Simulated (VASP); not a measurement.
# W: interstitial H from one void to a neighbouring one, part 2 of 5

Aim: the barrier for one hop in W: interstitial H from one void to a neighbouring one.

VASP 6.6.1, plane waves and PAW; the level of theory is named at each step.

So far. Step 2 (Relax the host): The run ended after 3 ionic steps, 0.004 eV below its first step, once forces and stress met EDIFFG = -0.02.

## (3) Relax the start

This step: PBEsol; plane waves and PAW (W, H) (VASP 6.6.1).

System of this step: HW54. The cell holds 55 atoms: 54 W and 1 H. Cell: a = 9.431 Å, b = 9.431 Å, c = 9.431 Å, α = 90.0°, β = 90.0°, γ = 90.0°. It derives from W. Nearest the centre at fractional (0.000, 0.125, 0.125): H55 at 0.56 Å, W12 at 1.64 Å, W1 at 1.65 Å, W6 at 1.68 Å, W5 at 2.28 Å, W4 at 2.29 Å, W14 at 2.75 Å, W34 at 3.18 Å.

A path needs two true minima; the start is relaxed with symmetry off.

Contents of INCAR:

```
SYSTEM = HW54
PREC = Normal
ENCUT = 280
EDIFF = 1E-05
NELM = 120
ISMEAR = 1
SIGMA = 0.15
LREAL = Auto
ALGO = Fast
GGA = PS
NBANDS = 204
LASPH = .TRUE.
LORBIT = 11
LWAVE = .FALSE.
LCHARG = .FALSE.
KPAR = 6
IBRION = 2
NSW = 60
ISIF = 2
EDIFFG = -0.05
POTIM = 0.4
MAXMIX = 40
ISYM = 0
```

Contents of POSCAR:

```
HW54
1.0
    9.4313817000      0.0000000000      0.0000000000
    0.0000000000      9.4313817000      0.0000000000
    0.0000000000      0.0000000000      9.4313817000
W H
54 1
Direct
    0.0007328389      0.0017423071      0.0007007183
    0.3305698841      0.0019198796      0.0009465730
    0.6655280144      0.0012323075      0.0007731050
    0.0006237315      0.3333936049      0.0011593487
   -0.0015617099     -0.0003454636      0.3323109607
    0.1679365680      0.1667509006      0.1660464887
    0.3316752338      0.3327879366      0.0000172661
    0.3327488953      0.0027441659      0.3354681728
    0.4942507629      0.1626608629      0.1662960485
    0.6657713781      0.3337863804      0.0004608486
    0.6711577133     -0.0023581291      0.3325325917
    0.8376651940      0.1680380522      0.1680727457
   -0.0010899917      0.6631717914      0.0003551224
    0.0002311731      0.3307306350      0.3318844965
    0.1665138923      0.4979965785      0.1664582774
    0.3335358127      0.6667421302     -0.0010736320
    0.0012590903      0.0018897909      0.6673470512
    0.1649315440      0.1682181939      0.4989366563
    0.3351976638      0.3310605223      0.3352725342
    0.4999574538      0.4973519280      0.1660010177
    0.6667813949      0.6672451426     -0.0020828086
    0.3309850601      0.0004232350      0.6656768868
    0.5004994085      0.1682772887      0.4965036144
    0.6672061171      0.3359302952      0.3327024038
    0.8316139361      0.5015951933      0.1672041203
    0.6685664585     -0.0007320576      0.6635243524
    0.8331000467      0.1657212524      0.5016441362
    0.0004106140      0.6632083203      0.3307988943
    0.1685408121      0.8347748294      0.1653089794
   -0.0000022241      0.3342782077      0.6676599556
    0.1685248084      0.5005438983      0.4997989089
    0.3327844253      0.6689054538      0.3285602166
    0.4997059703      0.8334033127      0.1636441001
    0.1673724246      0.1652855732      0.8351622165
    0.3330670052      0.3347523263      0.6692513221
    0.5008120328      0.4981429632      0.4967887661
    0.6703848581      0.6664306627      0.3318731762
    0.8336392420      0.8329274302      0.1684737026
    0.5000719474      0.1666958238      0.8318180098
    0.6676624234      0.3311409361      0.6680787386
    0.8365649648      0.4967667812      0.4947701635
    0.8346414741      0.1720696880      0.8312107920
   -0.0026522005      0.6679156225      0.6648838493
    0.1655935991      0.8325951223      0.5011281530
    0.1658071906      0.5005892728      0.8329589804
    0.3315421406      0.6659884495      0.6646512681
    0.5000138155      0.8309500850      0.4976824300
    0.5030896042      0.4998872186      0.8332190297
    0.6677514206      0.6657742057      0.6661820392
    0.8342348952      0.8339322187      0.4975416185
    0.8351005030      0.4987479354      0.8310938333
    0.1647571372      0.8325051506      0.8367841538
    0.4975071820      0.8336727870      0.8287999056
    0.8333300105      0.8352409359      0.8328314698
   -0.0013345975      0.0838242711      0.1681513945
```

Contents of KPOINTS:

```
Automatic mesh
0
Monkhorst-Pack
2 2 2
0 0 0
```

PAW data sets: W and H (PBE family, release 64).

Launch:

```console
$ mpirun -np 6 vasp_std
```

The log of the run:

```text
[banner, memory and clock lines left out]
running    6 mpi-ranks, on    1 nodes
 distrk:  each k-point on    1 cores,    6 groups
 distr:  one band on    1 cores,    1 groups

 POSCAR found type information on POSCAR W H
 POSCAR found :  2 types and      55 ions
 [... a notice as in an earlier step ...]

 [... a notice as in an earlier step ...]

 LDA part: xc-table for (Slater+PW92), standard interpolation
 POSCAR, INCAR and KPOINTS ok, starting setup
 FFT: planning ... GRIDC
 FFT: planning ... GRID_SOFT
 FFT: planning ... GRID
 WAVECAR not read
 entering main loop
       N       E                     dE             d eps       ncg     rms          rms(c)
DAV:   1     0.543603602304E+03    0.54360E+03   -0.98054E+04  1648   0.856E+02
DAV:   2    -0.658177320631E+03   -0.12018E+04   -0.11351E+04  1928   0.233E+02
DAV:   3    -0.785619644660E+03   -0.12744E+03   -0.12307E+03  2408   0.612E+01
DAV:   4    -0.790108580522E+03   -0.44889E+01   -0.44073E+01  2104   0.121E+01
DAV:   5    -0.790324929408E+03   -0.21635E+00   -0.21445E+00  2560   0.253E+00    0.179E+02
RMM:   6    -0.761948002266E+03    0.28377E+02   -0.19619E+01  1635   0.880E+00    0.854E+01
RMM:   7    -0.750542170764E+03    0.11406E+02   -0.38139E+01  1648   0.108E+01    0.310E+00
RMM:   8    -0.750818845030E+03   -0.27667E+00   -0.48623E+00  1722   0.518E+00    0.107E+01
RMM:   9    -0.750958283392E+03   -0.13944E+00   -0.16471E+00  1927   0.200E+00    0.247E+00
RMM:  10    -0.750959102742E+03   -0.81935E-03   -0.53518E-01  1632   0.170E+00    0.708E+00
RMM:  11    -0.750936653034E+03    0.22450E-01   -0.11128E-01  1831   0.680E-01    0.366E-01
RMM:  12    -0.750937253332E+03   -0.60030E-03   -0.34397E-02  1961   0.225E-01    0.265E-01
RMM:  13    -0.750937481818E+03   -0.22849E-03   -0.46653E-03  2121   0.996E-02    0.254E-01
RMM:  14    -0.750937542971E+03   -0.61153E-04   -0.10315E-03  2015   0.378E-02    0.159E-01
RMM:  15    -0.750937561115E+03   -0.18144E-04   -0.23094E-04  1769   0.185E-02    0.692E-02
RMM:  16    -0.750937562865E+03   -0.17502E-05   -0.36435E-05  1173   0.806E-03
   1 F= -.75093756E+03 E0= -.75093720E+03  d E =-.750938E+03
 curvature:   0.00 expect dE= 0.000E+00 dE for cont linesearch  0.000E+00
 trial: gam= 0.00000 g(F)=  0.166E+01 g(S)=  0.000E+00 ort = 0.000E+00 (trialstep = 0.100E+01)
 search vector abs. value=  0.166E+01
 bond charge predicted
       N       E                     dE             d eps       ncg     rms          rms(c)
DAV:   1    -0.751594564402E+03   -0.65700E+00   -0.16958E+02  1632   0.232E+01    0.312E+00
RMM:   2    -0.751736356036E+03   -0.14179E+00   -0.25147E+00  1681   0.327E+00    0.567E+00
RMM:   3    -0.751756043507E+03   -0.19687E-01   -0.84113E-01  2062   0.135E+00    0.201E+00
RMM:   4    -0.751684784744E+03    0.71259E-01   -0.41383E-01  1658   0.128E+00    0.529E+00
RMM:   5    -0.751687200308E+03   -0.24156E-02   -0.10285E-01  1823   0.681E-01    0.231E+00
RMM:   6    -0.751688840101E+03   -0.16398E-02   -0.40653E-02  2231   0.232E-01    0.160E+00
RMM:   7    -0.751687967208E+03    0.87289E-03   -0.72268E-03  1775   0.143E-01    0.628E-01
RMM:   8    -0.751688114183E+03   -0.14697E-03   -0.24219E-03  2019   0.736E-02    0.123E-01
RMM:   9    -0.751688197055E+03   -0.82872E-04   -0.69201E-04  2295   0.305E-02    0.333E-02
RMM:  10    -0.751688205828E+03   -0.87734E-05   -0.77656E-05  1505   0.114E-02
   2 F= -.75168821E+03 E0= -.75168723E+03  d E =-.750643E+00
[...]
3 F= -.75169045E+03 E0= -.75168883E+03  d E =-.752885E+00
[...]
4 F= -.75176139E+03 E0= -.75175892E+03  d E =-.709419E-01
[...]
5 F= -.75176602E+03 E0= -.75176335E+03  d E =-.755677E-01
[...]
6 F= -.75177343E+03 E0= -.75177046E+03  d E =-.741070E-02
[...]
7 F= -.75177424E+03 E0= -.75177119E+03  d E =-.822500E-02
 curvature:  -0.82 expect dE=-0.189E-02 dE for cont linesearch -0.528E-05
 trial: gam= 0.19034 g(F)=  0.230E-02 g(S)=  0.000E+00 ort = 0.274E-03 (trialstep = 0.114E+01)
 search vector abs. value=  0.283E-02
 bond charge predicted
       N       E                     dE             d eps       ncg     rms          rms(c)
DAV:   1    -0.751776083581E+03   -0.18440E-02   -0.34890E-01  1728   0.106E+00    0.932E-02
RMM:   2    -0.751776141570E+03   -0.57989E-04   -0.26824E-03  1679   0.115E-01    0.101E-01
RMM:   3    -0.751776207581E+03   -0.66011E-04   -0.12660E-03  2132   0.441E-02    0.657E-02
RMM:   4    -0.751776184160E+03    0.23421E-04   -0.22891E-04  1693   0.250E-02    0.434E-02
RMM:   5    -0.751776191637E+03   -0.74769E-05   -0.81499E-05  1526   0.127E-02
   8 F= -.75177619E+03 E0= -.75177331E+03  d E =-.195060E-02
 trial-energy change:   -0.001951  1 .order   -0.001904   -0.002684   -0.001125
 step:   1.7842(harm=  1.9628)  dis= 0.00335  next Energy=  -751.776517 (dE=-0.228E-02)
 reached required accuracy - stopping structural energy minimisation
```

The job ended after 2.8 min (6 MPI ranks of Intel Xeon 6975P-C (Granite Rapids), shared host; peak memory 2.5 GiB).

OUTCAR, selected parts (step 3):

```text
 Found      4 irreducible k-points:

   k-points           NKPTS =      4   k-points in BZ     NKDIM =      4   number of bands    NBANDS=    204

   dimension x,y,z NGX =    40 NGY =   40 NGZ =   40
   dimension x,y,z NGXF=    80 NGYF=   80 NGZF=   80

   ENCUT  =  280.0 eV  20.58 Ry    4.54 a.u.  12.87 12.87 12.87*2*pi/ulx,y,z

   NELECT =     325.0000    total number of electrons

 E-fermi :   8.0964

 k-point     1 :       0.2500    0.2500    0.2500
  band No.  band energies     occupation
    ...
    159       7.4710      2.00000
    160       7.6060      2.00004
    161       7.6135      2.00005
    162       7.6718      2.00047
    163       8.1419      0.51127
    164       8.1666      0.29569
    165       8.1836      0.17692
    166       8.2034      0.07116
    167       8.2078      0.05213
    168       8.2224      0.00077
    ...

 k-point     2 :      -0.2500    0.2500    0.2500
  band No.  band energies     occupation
    ...
    159       7.4713      2.00000
    160       7.6062      2.00004
    161       7.6138      2.00005
    162       7.6711      2.00046
    163       8.1421      0.50954
    164       8.1670      0.29264
    165       8.1839      0.17541
    166       8.2033      0.07135
    167       8.2077      0.05245
    168       8.2221      0.00171
    ...

  Total        4.9581946      4.5217743      4.9769997      0.0045868     -0.0589288      0.0060327
  in kB        9.4690886      8.6356194      9.5050024      0.0087597     -0.1125414      0.0115211
  external PRESSURE =       9.2032368 kB  Pullay stress =       0.0000000 kB

  energy-cutoff  :      280.00
  volume of cell :      838.93
      direct lattice vectors                 reciprocal lattice vectors
     9.431381700  0.000000000  0.000000000     0.106029003  0.000000000  0.000000000
     0.000000000  9.431381700  0.000000000     0.000000000  0.106029003  0.000000000
     0.000000000  0.000000000  9.431381700     0.000000000  0.000000000  0.106029003

 POSITION                                       TOTAL-FORCE (eV/Angst)
 -----------------------------------------------------------------------------------
      9.43070      9.39796      9.36703        -0.000234     -0.015533     -0.016413
      3.14511      9.42775      9.42269         0.017605      0.002038     -0.001627
      6.28396      9.42786      9.42132         0.015854      0.000764      0.003904
      0.00053      3.15085      9.41954        -0.000653     -0.005566     -0.016009
      0.00117      9.39409      3.20501        -0.001275     -0.004288     -0.018646
      1.63663      1.60521      1.56797        -0.003354      0.013215     -0.011571
      3.15241      3.15171      9.42038         0.002208      0.003301     -0.002901
      3.14724      9.42622      3.14308         0.006981      0.009876      0.003876
      4.71660      1.57312      1.56606        -0.002179      0.010908     -0.002857
      6.28011      3.15210      9.41892        -0.001049     -0.005375      0.006240
      6.28578      9.42634      3.14246        -0.003767      0.010850     -0.002677
      7.79640      1.60510      1.56634         0.000893      0.012806     -0.003993
      0.00021      6.28255      9.42581         0.002939     -0.024148      0.003920
      0.00200      3.14958      3.14920        -0.006356     -0.002140     -0.008602
      1.57353      4.72064      1.56561        -0.008193      0.008013      0.006757
      3.14480      6.28653      9.42434         0.004466     -0.005649      0.010347
      9.43129      9.42871      6.28498         0.009261     -0.011251     -0.010172
      1.57773      1.57340      4.71449        -0.008689      0.003047     -0.006634
      3.15359      3.15008      3.14583        -0.006305      0.014736     -0.004960
      4.71765      4.71961      1.56400        -0.011685      0.001958      0.009051
      6.28660      6.28632      9.42294         0.009412     -0.000193      0.016119
      3.14513      9.43088      6.28305         0.002342      0.003566     -0.011266
      4.71733      1.56995      4.71162        -0.006046      0.007205     -0.008376
      6.28146      3.15023      3.14480        -0.002520      0.007864     -0.001773
      7.86115      4.72006      1.56487         0.000308      0.017907      0.004999
      6.28689      0.00005      6.28111         0.004521     -0.008184      0.009657
      7.85792      1.57334      4.71303        -0.007711      0.002738     -0.004249
      0.00122      6.27986      3.13843         0.003245     -0.011784     -0.002790
      1.58135      7.85129      1.56574         0.002047      0.002511      0.005421
      0.00125      3.14190      6.28424         0.001257     -0.018106     -0.018502
      1.57447      4.71521      4.71119        -0.007404      0.000398     -0.006776
      3.14609      6.28497      3.13729        -0.006764      0.009416     -0.001211
      4.71603      7.86075      1.56368         0.002139      0.014153      0.014999
      1.57579      1.57538      7.85414         0.008069     -0.004894     -0.028088
      3.14600      3.14278      6.28286        -0.012377     -0.013194     -0.002342
      4.71903      4.71830      4.71001        -0.014968      0.009993      0.004003
      6.28890      6.28516      3.13506        -0.005689      0.005009      0.018752
      7.85063      7.85145      1.56475         0.006409      0.003259      0.003923
[...]
-----------------------------------------------------------------------------------
    total drift:                                0.014144     -0.016657     -0.047888

  FREE ENERGIE OF THE ION-ELECTRON SYSTEM (eV)
  ---------------------------------------------------
  free  energy   TOTEN  =      -751.7761916368 eV

  energy  without entropy=     -751.7675493300  energy(sigma->0) =     -751.77331087

 total charge
# of ion       s       p       d       tot
------------------------------------------
    1        0.672   0.761   4.338   5.770
    2        0.681   0.753   4.288   5.722
    3        0.681   0.753   4.289   5.722
    4        0.677   0.745   4.278   5.700
    5        0.673   0.762   4.341   5.775
    6        0.673   0.761   4.340   5.773
    7        0.684   0.757   4.299   5.740
    8        0.681   0.753   4.288   5.721
    9        0.678   0.758   4.286   5.722
   10        0.684   0.757   4.300   5.741
   11        0.681   0.753   4.288   5.721
   12        0.672   0.761   4.339   5.773
   13        0.680   0.755   4.287   5.722
   14        0.677   0.744   4.277   5.698
   15        0.680   0.755   4.287   5.722
   16        0.682   0.756   4.289   5.727
   17        0.679   0.758   4.286   5.722
   18        0.680   0.752   4.288   5.721
   19        0.683   0.757   4.299   5.740
   20        0.682   0.756   4.295   5.733
   21        0.682   0.756   4.290   5.728
   22        0.681   0.756   4.289   5.727
   23        0.681   0.756   4.289   5.727
   24        0.684   0.757   4.299   5.740
   25        0.680   0.755   4.287   5.722
   26        0.681   0.756   4.289   5.727
   27        0.681   0.753   4.288   5.721
   28        0.680   0.755   4.287   5.722
   29        0.677   0.745   4.278   5.699
   30        0.681   0.755   4.286   5.722
   31        0.682   0.756   4.290   5.728
   32        0.682   0.756   4.290   5.727
   33        0.681   0.756   4.287   5.723
   34        0.680   0.753   4.288   5.721
   35        0.681   0.756   4.288   5.725
   36        0.682   0.755   4.294   5.732
   37        0.682   0.757   4.290   5.728
[...]
--------------------------------------------------
tot         37.352  40.825 231.852 310.029

[... 1 part as in an earlier step ...]

[... 5 further parts left out ...]
```

This run has no spin polarisation. Its electron count is odd, so without a moment it is a metal by construction.

The steps of the relaxation:

```tsv
step	energy less that of the first step (eV)	largest force (eV/Å)
1	0.0000	3.3222
2	-0.7506	0.7215
3	-0.7529	0.5490
4	-0.8238	0.1573
5	-0.8285	0.1212
6	-0.8359	0.0599
7	-0.8367	0.0629
8	-0.8386	0.0373
```

The atoms that moved most (Å):

```tsv
atom	dx	dy	dz	length
W12	-0.104	0.020	-0.019	0.108
W1	-0.008	-0.050	-0.071	0.087
W5	0.016	-0.034	0.071	0.080
W9	0.055	0.039	-0.002	0.068
W6	0.053	0.033	0.002	0.062
W41	-0.029	0.030	0.043	0.060
W52	0.024	0.001	-0.046	0.052
W42	-0.017	-0.047	0.012	0.052
```

Numbers from this step:

```
electronic cycles       : 64
electrons               : 325
free energy (TOTEN)     : -751.7762 eV
energy at zero smearing : -751.7733 eV
Fermi energy            : 8.096 eV
```

The run ended after 8 ionic steps, 0.839 eV below its first step, once the forces on the free atoms met EDIFFG = -0.05.

[end of part 2 of 5]

[Lines on the potential files, build, host, timing and source positions are cut from VASP's logs without a mark.]

[Logs are printed without paths, hosts, clocks, repeated set-up lines and the standing remarks that a program may print on its own settings, such as how far it seeks lower states.]

[Hosts, paths, dates, database ids (printed as entryN), source tags and the programs' standing remarks are cut or masked in the printed files.]

[Runs that stopped without an error message from VASP are left out.]
